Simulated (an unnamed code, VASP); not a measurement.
# B2HN2Cl2F (Cl-BN-Cl chair under H-BN-F chair, AB) in two plane-wave programs

Aim: how closely do two programs agree when they are given the same cell, functional and k mesh? The cell is taken from a series of runs on this material, whose earlier steps may have relaxed or scaled it; both programs get it as it stands.

Program: the unnamed code. Level of theory: plane waves, with VASP 6.6.1 beside it; single point at PBEsol with D3(BJ). Results are calculated unless marked as measured.

## 1. The starting structure

The cell holds 8 atoms: 2 Cl, 2 N, 2 B, 1 F and 1 H. Cell: a = 2.558 Å, b = 2.558 Å, c = 50.953 Å, α = 90.0°, β = 90.0°, γ = 120.0°. Vacuum lies along c.

## 2. The unnamed code: relaxation, PBEsol with D3(BJ)

The unnamed code runs on its default PAW (the set named soft_2) files.

This run makes the geometry at which the two programs are then compared.

Input file input.yaml:

```yaml
crystal:
  lattice:
    - [2.5575, 0.0, 0.0]
    - [-1.27875, 2.2148599702, 0.0]
    - [0.0, 0.0, 50.9533333312]
  atoms:
    - { symbol: Cl, position: [0.6666666667, 0.3333333333, 0.4023289284] }
    - { symbol: "N", position: [0.6666666667, 0.3333333333, 0.4362815649] }
    - { symbol: B, position: [0.3333333333, 0.6666666667, 0.4464215622] }
    - { symbol: Cl, position: [0.3333333333, 0.6666666667, 0.4829255528] }
    - { symbol: F, position: [0.0, 0.0, 0.5398403768] }
    - { symbol: "N", position: [0.0, 0.0, 0.5649614026] }
    - { symbol: B, position: [0.6666666667, 0.3333333333, 0.5751014] }
    - { symbol: H, position: [0.6666666667, 0.3333333333, 0.5976710716] }
  periodic: [true, true, false]
kpoints:
  mp_grid: { grid: [12, 12, 1] }
hamiltonian:
  xc: pbesol
  dispersion: d3bj
scf:
  occupations: { method: fermi_dirac, width: 0.05 }
  convergence: { dr2_threshold: 1.0e-09 }
relax:
  f_tol: 0.004
  max_steps: 90
  cell: {}
output:
  write_potential: true
  write_density: true
  volumetric_format: npy
```

Launch:

```
$ dft run input.yaml --threads 2 --pin off --max-ram 3072MiB --backend cpu --events-out ev --progress --plain --runs-dir out
```

Numbers of over 12 decimals in the logs are rounded to 6 here.

Log:

```text
Warning: relax.cell: scf.convergence.dr2_threshold = 1e-9 eV is looser than the 2.00936610137e-10 eV advised for a relaxation that steers and ends on the stress (1e-10 eV for each atom of the cell: 8, times the square of relax.cell.stress_2d_tol = 0.05 N/m over 20.0 Å (the atoms' height at the walk's start and 5 Å past either face), 2.506e-2 GPa, over a crystal's default 0.05). What an SCF threshold leaves in a stress goes as its square root, and in the free energy as the threshold itself, and one threshold admits the most on a small cell: [figures from the program's tests cut] Set scf.convergence.dr2_threshold to 2.00936610137e-10 eV or tighter. [rest of the remark cut]
Engine: dft, aarch64-unknown-linux-gnu
Pseudopotentials: kind: paw
Pseudopotential: Cl, paw, valence charge 7, recommended cutoff 420 eV (normal), Cl.paw
Pseudopotential: N, paw, valence charge 5, recommended cutoff 420 eV (normal), N.paw
Pseudopotential: B, paw, valence charge 3, recommended cutoff 420 eV (normal), B.paw
Pseudopotential: F, paw, valence charge 7, recommended cutoff 420 eV (normal), F.paw
Pseudopotential: H, paw, valence charge 1, recommended cutoff 420 eV (normal), H.paw
Functional definition: PBEsol
  exchange = pbesol_x
  correlation = pbesol_c
Crystal: 8 atoms, lattice volume = 288.625 Å³
Basis set: ecut = 420 eV, 5757 PW (Γ), exchange–correlation on 36×36×720 points (8 copies of the dense FFT grid, shifted against one another)
Bands: 27, of which v1, the nominal top of the filled ones, is band 19 counted from 1 (18 counted from 0)
Symmetry: 6 space group operations
Space group: P3m1 (ITA 156), of the structure as read, at distance tolerance 6.6e-5 Å
k-points: 19 of 144 (time reversal used)
Non-local potential: Cl, projectors of the file, l = 0: 2, l = 1: 2, l = 2: 2
Non-local potential: N, projectors of the file, l = 0: 2, l = 1: 2, l = 2: 1
Non-local potential: B, projectors of the file, l = 0: 2, l = 1: 2, l = 2: 1
Non-local potential: F, projectors of the file, l = 0: 2, l = 1: 2, l = 2: 1
Non-local potential: H, projectors of the file, l = 0: 2, l = 1: 1
PAW form: soft (Blöchl's): semilocal exchange-correlation on the pseudo side does not see the compensation charge
PAW frozen core: Cl, regenerated for the run's functional, and the local potential with it (the file was generated under x = pbe(κ = 0.804, μ = 0.219515), c = pbe(β = 0.066725))
PAW frozen core: N, regenerated for the run's functional, and the local potential with it (the file was generated under x = pbe(κ = 0.804, μ = 0.219515), c = pbe(β = 0.066725))
PAW frozen core: B, regenerated for the run's functional, and the local potential with it (the file was generated under x = pbe(κ = 0.804, μ = 0.219515), c = pbe(β = 0.066725))
PAW frozen core: F, regenerated for the run's functional, and the local potential with it (the file was generated under x = pbe(κ = 0.804, μ = 0.219515), c = pbe(β = 0.066725))
PAW one-centre angular grid: Cl, 110 points (default); XC on 64 Gauss nodes
PAW one-centre angular grid: N, 110 points (default); XC on 64 Gauss nodes
PAW one-centre angular grid: B, 110 points (default); XC on 64 Gauss nodes
PAW one-centre angular grid: F, 110 points (default); XC on 64 Gauss nodes
PAW one-centre angular grid: H, 110 points (default); XC on 64 Gauss nodes
Initial density: superposition of atomic densities (neutral atoms: chi_scale 0, normalization atom), corrected by the library's trained network
Initial wavefunctions: pseudopotential atomic-orbital guess
Functional: x = pbesol(κ = 0.804, μ = 0.123457), c = pbesol(β = 0.046)
SCF iter   1: F=—  HF=-3997.917829 eV  |F-HF|=—  |Δ(HF+E_count)|=         —  Δρ=6.76e-3  dr2=6.83e-1  ethr=1.77e-3  ⟨swp⟩=14.5  Hψ=4788  notcnv=0  defer=23
preconditioner: auto → LDOS  [metal: Δε(μ)=0.149 eV  Ē_g=14.522 eV  σ=0.050 eV  W_gap=0.46  n_scr=30 (ndim 8)  ℏωp=13.1 eV  f_vac=0.735  D(μ)=0.76/eV (n_scr^D=10)  β→1.0]
SCF iter   2: F=—  HF=-3999.680593 eV  |F-HF|=—  |Δ(HF+E_count)|=    1.76e0  Δρ=2.24e-2  dr2=2.06e2  ethr=1.77e-3  ⟨swp⟩=8.2  Hψ=1701  notcnv=0  defer=55  recentre
SCF iter   3: F=—  HF=-3997.898212 eV  |F-HF|=—  |Δ(HF+E_count)|=    1.78e0  Δρ=5.55e-3  dr2=5.77e-1  ethr=1.77e-3  ⟨swp⟩=6.6  Hψ=1774  notcnv=0  defer=25
[...]
preconditioner: auto → LDOS  [metal: Δε(μ)=0.057 eV  Ē_g=13.045 eV  σ=0.050 eV  W_gap=0.27  n_scr=30 (ndim 8)  ℏωp=12.1 eV  f_vac=0.746  D(μ)=0.91/eV (n_scr^D=10)  β→1.0]
SCF iter   2: F=—  HF=-3999.540488 eV  |F-HF|=—  |Δ(HF+E_count)|=   2.86e-4  Δρ=1.92e-6  dr2=1.59e-8  ethr=9.70e-11  ⟨swp⟩=5.8  Hψ=2120  notcnv=0  defer=1
SCF iter   3: F=—  HF=-3999.540486 eV  |F-HF|=—  |Δ(HF+E_count)|=   2.51e-6  Δρ=9.27e-7  dr2=4.12e-9  ethr=4.18e-11  ⟨swp⟩=2.3  Hψ=817  notcnv=0  defer=1
SCF iter   4: F=—  HF=-3999.540487 eV  |F-HF|=—  |Δ(HF+E_count)|=   1.71e-6  Δρ=8.46e-7  dr2=3.67e-9  ethr=1.08e-11  ⟨swp⟩=2.9  Hψ=1027  notcnv=0  defer=1
iter 5 met the thresholds in force, and the SCF goes on: an eigenvalue changes by 9.21 meV, over its tolerance of 1.35 meV (output.eigenvalues, Limitations)
SCF iter   5: F=-3999.540488 eV  HF=-3999.540487 eV  |F-HF|=8.06e-7  |Δ(HF+E_count)|=   9.28e-9  Δρ=3.80e-7  dr2=9.85e-10  ethr=2.63e-12  ⟨swp⟩=16.7  Hψ=4516  notcnv=0
iter 6 met the thresholds in force, and the SCF goes on: an eigenvalue changes by 4.23 meV, over its tolerance of 1.06 meV (output.eigenvalues, Limitations)
SCF iter   6: F=-3999.540488 eV  HF=-3999.540488 eV  |F-HF|=2.89e-7  |Δ(HF+E_count)|=   5.18e-7  Δρ=1.37e-7  dr2=7.97e-11  ethr=2.59e-12  ⟨swp⟩=10.3  Hψ=3626  notcnv=0
Mixer restart at iter 6: flushing history
SCF iter   7: F=-3999.540488 eV  HF=-3999.540488 eV  |F-HF|=5.31e-9  |Δ(HF+E_count)|=   2.89e-7  Δρ=3.31e-7  dr2=5.78e-9  ethr=1.00e-12  ⟨swp⟩=2.8  Hψ=822  notcnv=0  κ⁻¹=1.0e0(r=1)
SCF iter   8: F=-3999.540488 eV  HF=-3999.540488 eV  |F-HF|=7.69e-10  |Δ(HF+E_count)|=  2.84e-10  Δρ=1.77e-7  dr2=7.21e-10  ethr=1.00e-12  ⟨swp⟩=9.8  Hψ=3756  notcnv=0
SCF 20 converged in 8 iterations: F = -3999.540488 eV  dr2 = 7.21e-10
relax step  20: F+E_penalty+E_count = -3999.54048828 eV  Δ(F+E_penalty+E_count) = -1.142e-4 eV  max|allowed force component| = 1.141e-3 eV/Å  Δτ_max = 0.0000 Å  P = -0.001 N/m  Ω = 339.860 Å³  fix = [c, alpha, beta]  reactions: c -0.000 N/m  stress off target by 8.44e-4 N/m on what of the cell is left free  SCF on the basis re-selected at this cell (its energy is not comparable with the rows above)  (8 SCF iters)
basis re-selected at this cell: Δ(F+E_penalty+E_count) = -1.142e-4 eV, ΔP = +0.001 N/m vs the last step (what re-selecting the basis moved, of the pressure what is left beyond the Pulay correction that the steps carried, after the strain that the cell walked since its last selection, with what the two solves' SCF thresholds leave and, on support functions, any second-order correction that the steps lacked; it is no m [...]
WARN: The output density's exchange-correlation potential varies sharply where the density is thin. Do not read a vacuum level from v_tot or v_xc, or from such a field of the output density. On a cell that repeats whose density bears no net charge and no dipole along the vacuum's axis use v_es (v_loc + v_h of the components); under efield.dipole_correction with no amplitude use v_es + v_field, which holds any externa [...]
SCF converged after 8 iterations
an eigenvalue changed by more than its tolerance at an iteration that met the thresholds in force, so the SCF went on 2 times, its first undamped step at iteration 6: the last check found none over its tolerance
Free energy (F): -3999.540488 eV
Harris-Foulkes:  -3999.540488 eV  (|F-HF|=7.69e-10)
Internal energy: -3999.533400 eV  (E = F + TS)
E sigma→0 (E₀):  -3999.536944 eV
Entropy (-TS):   -0.007088 eV (-0.886 meV/atom)
Fermi energy:    -3.107290 eV
--- Per-component energies (eV) ---
  E_band       = -500.727444
  E_kinetic    = 897.394392
  E_local      = -178625.785249  (includes V_loc(G=0)·N_el)
  E_nonlocal   = 246.794572
  E_hartree    = 88832.101391
  E_xc         = -480.282353
  E_vxc        = -581.151924  (∫ρ·V_xc dr)
  E_paw        = -1871.486344  (= ΣΔE_a)
  E_vpaw       = -102.179166  (= ΣTr[D̂ρ^β])
  E_aug_tail   = 0.001051  (compensation charges beyond the density's cutoff)
  E_ewald      = 87002.159525
  E_disp       = -0.715312  (pairwise vdW)
  E_core_change = 0.284926  (= ΣΔE_core)
  E_smearing   = -0.007088  (= −TS)
  E_closure    = 0.000000  (closes the sum)
  Σ components = -3999.540488   (vs F -3999.540488, Δ=0.00e0)
--- Forces (eV/Å), atoms counted from 1 ---
  atom   1  Cl     0.00000000     0.00000000     0.00087680
  atom   2  N     -0.00000000     0.00000000    -0.00114034
  atom   3  B      0.00000000     0.00000000    -0.00044223
  atom   4  Cl     0.00000000    -0.00000000     0.00052062
  atom   5  F      0.00000000     0.00000000    -0.00000356
  atom   6  N      0.00000000     0.00000000    -0.00009905
  atom   7  B      0.00000000     0.00000000     0.00013869
  atom   8  H      0.00000000    -0.00000000     0.00015809
  max |Σ_I F_I| component: 9.00e-6 eV/Å
--- 2D stress c σ (N/m, compression-positive) ---
       -0.000844      -0.000000       0.000000
       -0.000000      -0.000844       0.000000
        0.000000       0.000000      -0.000000
  P = ½ c Tr σ = -0.0008 N/m
--- Band table (eV; the first three rows and the last of 19) ---
  k-point 0: bands = [... 15 lower, -3.5925, -3.5925, -3.3414, -2.9776, -2.9776, -2.8674, -0.6961, -0.1415, ... 4 higher]
  k-point 1: bands = [... 15 lower, -4.2875, -3.7249, -3.5685, -3.1457, -3.0893, -2.6493, -0.4982, 0.1428, ... 4 higher]
  k-point 2: bands = [... 15 lower, -5.6525, -4.9515, -4.0701, -3.3854, -2.8866, -2.2467, -0.0347, 0.6413, ... 4 higher]
  k-point 18: bands = [... 15 lower, -8.1838, -7.9973, -7.8809, -7.8449, -1.9575, -1.5851, 1.7107, 1.9759, ... 4 higher]
  the weakly bound empty levels are not read free of the cell's end (no_gap_told)
--- Relaxed structure (17 steps of the walk, 15 accepted, 3 SCFs on fresh bases) ---
  F+E_penalty+E_count = -3999.54048828 eV   max|allowed force component| = 1.141e-3 eV/Å   (the final SCF, on the basis selected at the relaxed cell)
  cell:  # Å, volume = 339.8604 Å³
    - [2.775228, 0, 0]
    - [-1.387614, 2.403418, 0]
    - [0, 0, 50.9533333312]
  atoms:
    - { symbol: Cl, position: [0.666667, 0.333333, 0.403142] }
    - { symbol: N, position: [0.666667, 0.333333, 0.438340] }
    - { symbol: B, position: [0.333333, 0.666667, 0.448019] }
    - { symbol: Cl, position: [0.333333, 0.666667, 0.482583] }
    - { symbol: F, position: [-3.3726080724252425e-17, -2.119286875363585e-17, 0.536682] }
    - { symbol: N, position: [-3.234174701257498e-17, -1.8424201330280948e-17, 0.565055] }
    - { symbol: B, position: [0.666667, 0.333333, 0.573981] }
    - { symbol: H, position: [0.666667, 0.333333, 0.597731] }
```

Run time: 3.5 min. Hardware: 2 threads of Arm Neoverse V1, shared host; peak memory 0.6 GiB.

Reading the cycles: dr2 is the Hartree energy of the density residual (eV), the measure of convergence; HF is the Harris–Foulkes estimate of the energy, which meets the free energy F at convergence.

[end of part 1 of 2]

[Lines on the potential files, build, host, timing and source positions are cut from VASP's logs without a mark.]

[Logs are printed without paths, hosts, clocks, repeated set-up lines and the standing remarks that a program may print on its own settings, such as how far it seeks lower states.]

[Hosts, paths, dates, database ids (printed as entryN), source tags and the programs' standing remarks are cut or masked in the printed files.]
